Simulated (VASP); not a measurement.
OSZICAR of a VASP run on a graphene sheet on a four-layer titanium slab (12 Ti and 8 C atoms, with vacuum):

### OSZICAR
```
...
  19 F= -.17035169E+03 E0= -.17035452E+03  d E =-.589397E-02
       N       E                     dE             d eps       ncg     rms          rms(c)
DAV:   1    -0.162845596474E+03    0.70926E-03   -0.15964E-01   726   0.163E+00    0.116E-01
DAV:   2    -0.162868364772E+03   -0.22768E-01   -0.38973E-02  1100   0.105E+00    0.106E+00
DAV:   3    -0.162846728668E+03    0.21636E-01   -0.37522E-02  1217   0.101E+00    0.237E-01
DAV:   4    -0.162845572461E+03    0.11562E-02   -0.45039E-03  1009   0.310E-01    0.733E-02
DAV:   5    -0.162845618776E+03   -0.46315E-04   -0.12167E-03  1025   0.140E-01    0.757E-02
DAV:   6    -0.162845531728E+03    0.87047E-04   -0.80295E-04  1006   0.110E-01    0.344E-02
DAV:   7    -0.162845518997E+03    0.12731E-04   -0.82079E-05   905   0.389E-02    0.105E-02
DAV:   8    -0.162845519753E+03   -0.75597E-06   -0.58632E-06   483   0.136E-02
  20 F= -.17035452E+03 E0= -.17035738E+03  d E =-.282889E-02
       N       E                     dE             d eps       ncg     rms          rms(c)
DAV:   1    -0.162841377045E+03    0.41420E-02   -0.14377E+00   714   0.489E+00    0.345E-01
DAV:   2    -0.163043197554E+03   -0.20182E+00   -0.39036E-01  1129   0.313E+00    0.309E+00
DAV:   3    -0.162850320270E+03    0.19288E+00   -0.36243E-01  1260   0.299E+00    0.700E-01
DAV:   4    -0.162841327327E+03    0.89929E-02   -0.45060E-02  1054   0.916E-01    0.240E-01
DAV:   5    -0.162841500992E+03   -0.17367E-03   -0.11737E-02  1025   0.439E-01    0.223E-01
DAV:   6    -0.162840716398E+03    0.78459E-03   -0.62494E-03  1014   0.314E-01    0.989E-02
DAV:   7    -0.162840586453E+03    0.12995E-03   -0.67531E-04  1004   0.113E-01    0.261E-02
DAV:   8    -0.162840583053E+03    0.34002E-05   -0.50441E-05   836   0.349E-02
  21 F= -.17036047E+03 E0= -.17036337E+03  d E =-.877379E-02
       N       E                     dE             d eps       ncg     rms          rms(c)
DAV:   1    -0.162821464354E+03    0.19122E-01   -0.57500E+00   714   0.979E+00    0.688E-01
DAV:   2    -0.163578816365E+03   -0.75735E+00   -0.15029E+00  1105   0.625E+00    0.586E+00
DAV:   3    -0.162852593558E+03    0.72622E+00   -0.18828E+00  1209   0.593E+00    0.142E+00
DAV:   4    -0.162821451645E+03    0.31142E-01   -0.22221E-01  1041   0.186E+00    0.518E-01
DAV:   5    -0.162821414589E+03    0.37055E-04   -0.50155E-02  1025   0.903E-01    0.427E-01
DAV:   6    -0.162818651598E+03    0.27630E-02   -0.20218E-02  1003   0.583E-01    0.201E-01
DAV:   7    -0.162818104823E+03    0.54677E-03   -0.25153E-03  1012   0.231E-01    0.425E-02
DAV:   8    -0.162818110839E+03   -0.60159E-05   -0.27969E-04  1041   0.864E-02    0.419E-02
DAV:   9    -0.162818078763E+03    0.32076E-04   -0.71376E-05   908   0.491E-02    0.111E-02
DAV:  10    -0.162818087053E+03   -0.82898E-05   -0.14755E-05   537   0.256E-02
  22 F= -.17035986E+03 E0= -.17036261E+03  d E =-.816759E-02
       N       E                     dE             d eps       ncg     rms          rms(c)
DAV:   1    -0.162834222115E+03   -0.16143E-01   -0.18566E+00   714   0.557E+00    0.402E-01
DAV:   2    -0.163150576143E+03   -0.31635E+00   -0.47590E-01  1116   0.390E+00    0.389E+00
DAV:   3    -0.162845790396E+03    0.30479E+00   -0.56189E-01  1212   0.364E+00    0.739E-01
DAV:   4    -0.162833466714E+03    0.12324E-01   -0.47633E-02  1060   0.102E+00    0.220E-01
DAV:   5    -0.162833496562E+03   -0.29848E-04   -0.65370E-03  1017   0.351E-01    0.163E-01
DAV:   6    -0.162833945127E+03   -0.44856E-03   -0.10058E-02  1017   0.370E-01    0.225E-01
DAV:   7    -0.162833058826E+03    0.88630E-03   -0.38814E-03  1025   0.240E-01    0.249E-02
DAV:   8    -0.162833089355E+03   -0.30529E-04   -0.27153E-04  1190   0.666E-02    0.403E-02
DAV:   9    -0.162833050197E+03    0.39158E-04   -0.67312E-05   852   0.490E-02    0.924E-03
DAV:  10    -0.162833050386E+03   -0.18879E-06   -0.20089E-05   675   0.173E-02
  23 F= -.17036235E+03 E0= -.17036523E+03  d E =-.106609E-01
       N       E                     dE             d eps       ncg     rms          rms(c)
DAV:   1    -0.162832377781E+03    0.67242E-03   -0.17556E-01   714   0.174E+00    0.950E-02
DAV:   2    -0.162841077489E+03   -0.86997E-02   -0.14723E-02  1137   0.790E-01    0.598E-01
DAV:   3    -0.162832739601E+03    0.83379E-02   -0.11575E-02  1228   0.623E-01    0.125E-01
DAV:   4    -0.162832618353E+03    0.12125E-03   -0.16803E-03   985   0.147E-01    0.800E-02
DAV:   5    -0.162832535372E+03    0.82981E-04   -0.64402E-04  1036   0.130E-01    0.528E-02
DAV:   6    -0.162832578935E+03   -0.43562E-04   -0.96675E-04  1030   0.122E-01    0.682E-02
DAV:   7    -0.162832492061E+03    0.86874E-04   -0.42979E-04   942   0.843E-02    0.818E-03
DAV:   8    -0.162832492462E+03   -0.40089E-06   -0.15181E-05   579   0.207E-02
  24 F= -.17036375E+03 E0= -.17036657E+03  d E =-.139466E-02
       N       E                     dE             d eps       ncg     rms          rms(c)
DAV:   1    -0.162831956255E+03    0.53581E-03   -0.17122E-02   720   0.544E-01    0.289E-02
DAV:   2    -0.162832459121E+03   -0.50287E-03   -0.98970E-04  1121   0.204E-01    0.142E-01
DAV:   3    -0.162831993194E+03    0.46593E-03   -0.71909E-04  1148   0.156E-01    0.363E-02
DAV:   4    -0.162831983321E+03    0.98729E-05   -0.14114E-04   953   0.432E-02    0.248E-02
DAV:   5    -0.162831977118E+03    0.62032E-05   -0.70389E-05   916   0.429E-02
  25 F= -.17036384E+03 E0= -.17036667E+03  d E =-.148724E-02
       N       E                     dE             d eps       ncg     rms          rms(c)
DAV:   1    -0.162832284751E+03   -0.30143E-03   -0.15480E-01   714   0.161E+00    0.110E-01
DAV:   2    -0.162839973779E+03   -0.76890E-02   -0.18864E-02  1044   0.837E-01    0.544E-01
DAV:   3    -0.162834404128E+03    0.55697E-02   -0.15496E-02  1220   0.731E-01    0.326E-01
DAV:   4    -0.162832335055E+03    0.20691E-02   -0.44114E-03  1020   0.274E-01    0.798E-02
DAV:   5    -0.162832301017E+03    0.34038E-04   -0.28354E-04  1100   0.732E-02    0.505E-02
DAV:   6    -0.162832431437E+03   -0.13042E-03   -0.10686E-03  1017   0.131E-01    0.897E-02
DAV:   7    -0.162832285812E+03    0.14562E-03   -0.83202E-04  1001   0.109E-01    0.174E-02
DAV:   8    -0.162832280571E+03    0.52408E-05   -0.28153E-05   644   0.288E-02
  26 F= -.17036527E+03 E0= -.17036798E+03  d E =-.143122E-02
       N       E                     dE             d eps       ncg     rms          rms(c)
DAV:   1    -0.162831350684E+03    0.93513E-03   -0.42868E-01   714   0.268E+00    0.177E-01
DAV:   2    -0.162852662281E+03   -0.21312E-01   -0.50628E-02  1044   0.139E+00    0.891E-01
DAV:   3    -0.162836660069E+03    0.16002E-01   -0.40015E-02  1212   0.119E+00    0.515E-01
DAV:   4    -0.162831552722E+03    0.51073E-02   -0.11269E-02  1060   0.426E-01    0.131E-01
DAV:   5    -0.162831432368E+03    0.12035E-03   -0.61659E-04  1057   0.116E-01    0.820E-02
DAV:   6    -0.162831441083E+03   -0.87146E-05   -0.56663E-04  1020   0.122E-01    0.567E-02
DAV:   7    -0.162831414671E+03    0.26412E-04   -0.58390E-04  1017   0.969E-02    0.377E-02
DAV:   8    -0.162831384605E+03    0.30065E-04   -0.13850E-04   948   0.523E-02    0.780E-03
DAV:   9    -0.162831383354E+03    0.12512E-05   -0.82303E-06   475   0.156E-02
  27 F= -.17036626E+03 E0= -.17036876E+03  d E =-.241713E-02
       N       E                     dE             d eps       ncg     rms          rms(c)
DAV:   1    -0.162832133571E+03   -0.74897E-03   -0.40747E-02   720   0.827E-01    0.656E-02
DAV:   2    -0.162834245768E+03   -0.21122E-02   -0.66348E-03  1068   0.471E-01    0.288E-01
DAV:   3    -0.162833253763E+03    0.99201E-03   -0.55158E-03  1188   0.435E-01    0.233E-01
DAV:   4    -0.162832141635E+03    0.11121E-02   -0.17796E-03  1012   0.190E-01    0.492E-02
DAV:   5    -0.162832131398E+03    0.10237E-04   -0.14837E-04  1028   0.462E-02    0.310E-02
DAV:   6    -0.162832166964E+03   -0.35566E-04   -0.33885E-04  1020   0.758E-02    0.493E-02
DAV:   7    -0.162832125027E+03    0.41937E-04   -0.28270E-04   948   0.661E-02    0.122E-02
DAV:   8    -0.162832122340E+03    0.26875E-05   -0.10022E-05   531   0.185E-02
  28 F= -.17036672E+03 E0= -.17036922E+03  d E =-.458968E-03
       N       E                     dE             d eps       ncg     rms          rms(c)
DAV:   1    -0.162832303181E+03   -0.17815E-03   -0.82037E-03   714   0.371E-01    0.292E-02
DAV:   2    -0.162832702178E+03   -0.39900E-03   -0.12695E-03  1076   0.208E-01    0.125E-01
DAV:   3    -0.162832524172E+03    0.17801E-03   -0.10633E-03  1116   0.191E-01    0.104E-01
DAV:   4    -0.162832305510E+03    0.21866E-03   -0.34578E-04   996   0.842E-02    0.218E-02
DAV:   5    -0.162832302946E+03    0.25636E-05   -0.24657E-05   676   0.206E-02
  29 F= -.17036677E+03 E0= -.17036927E+03  d E =-.514897E-03
       N       E                     dE             d eps       ncg     rms          rms(c)
DAV:   1    -0.162833197395E+03   -0.89189E-03   -0.26799E-02   714   0.667E-01    0.665E-02
DAV:   2    -0.162837052750E+03   -0.38554E-02   -0.83090E-03  1052   0.539E-01    0.382E-01
DAV:   3    -0.162834127051E+03    0.29257E-02   -0.73250E-03  1244   0.505E-01    0.223E-01
DAV:   4    -0.162833171342E+03    0.95571E-03   -0.20357E-03  1004   0.180E-01    0.453E-02
DAV:   5    -0.162833162851E+03    0.84908E-05   -0.11564E-04   961   0.481E-02    0.288E-02
DAV:   6    -0.162833204529E+03   -0.41678E-04   -0.34740E-04   980   0.734E-02    0.513E-02
DAV:   7    -0.162833159972E+03    0.44557E-04   -0.26825E-04   945   0.642E-02    0.116E-02
DAV:   8    -0.162833156895E+03    0.30766E-05   -0.84925E-06   483   0.211E-02
  30 F= -.17036711E+03 E0= -.17036961E+03  d E =-.342109E-03
```

Problem. Which electronic solver shows in the log?

Solution. It is blocked Davidson (ALGO = Normal, or the opening steps of other solvers). The INCAR had ALGO = Normal.

Problem. Can the final energy be trusted as converged?

Solution. The calculation finished and met its thresholds. It stopped with EDIFF = 1E-5, NELM = 100, NSW = 120 and EDIFFG = -0.03 after 30 ionic steps (PBE GGA with D3 dispersion (Becke-Johnson damping), plane waves, VASP's PBE PAW potentials (set 64)).

Only the atoms were relaxed. The cell was held fixed, with the titanium squeezed in plane to fit the graphene, so the energy is that of a strained slab.
